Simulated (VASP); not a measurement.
VASP runs on Cu (fcc) share one base input (PBE GGA, plane waves, VASP's PBE PAW potentials (set 64)) and change the settings named in each case.

File POSCAR:
```
Cu
1
    0.0000000000     1.8381350000     1.8061460000
    1.8182140000     0.0000000000     1.8061460000
    1.8182140000     1.8381350000     0.0000000000
Cu
1
Direct
  0.0000000000   0.0000000000   0.0000000000
```

KPOINTS:
```
Regular mesh
0
gamma
  15 15 15
```

### INCAR
```
SIGMA=0.1   ! width (eV)
ENCUT=400   ! plane-wave cut-off (eV)
LWAVE=F
NELM=100   ! most electronic steps
LMAXMIX=4   ! l cut-off of mixed one-centre charges
ISMEAR=1   ! Methfessel-Paxton
LCHARG=F
PREC=Accurate
SYSTEM=Cu
ALGO=Normal   ! blocked Davidson
ISIF=2   ! forces and stress, cell fixed
GGA=PE   ! PBE
LREAL=F   ! projection in real space or not
LASPH=T   ! aspherical one-centre terms
EDIFF=1E-6   ! SCF stop (eV)
```

POTCAR, in this order: Cu (PBE.64 set). Program: vasp_std.

```
change                                    E(σ→0) (eV/atom)  −TS (eV)
----------------------------------------  ----------------  --------
base run                                           -3.7264   -0.0003
ISMEAR = 0, NELECT = 10.5, SIGMA = 0.05            -6.9901   -0.0011
ISMEAR = 0, NELECT = 10.9, SIGMA = 0.05            -4.4485   -0.0005
ISMEAR = 0, NELECT = 10.98, SIGMA = 0.05           -3.8749   -0.0005
ISMEAR = 0, NELECT = 11.02, SIGMA = 0.05           -3.5774   -0.0007
ISMEAR = 0, NELECT = 11.1, SIGMA = 0.05            -2.9750   -0.0005
ISMEAR = 0, NELECT = 11.5, SIGMA = 0.05             0.3450   -0.0003
```
 Charged cells carry a uniform compensating background. Their energies depend on the arbitrary zero of the average electrostatic potential, so the fall in energy as electrons are removed doesn't mean that charged Cu is more stable, and the differences aren't ionisation energies or electron affinities.

Left out are runs that ran out of time, are held back, or changed the cell or the kind of run, fixed moments of cells without a moment, rows past the twelfth, gaps on odd meshes, pressures of charged cells and columns that move by less than the noise.

The compound is Cu in the fcc structure. The cell was not relaxed at this level, it is distorted from the ideal structure.
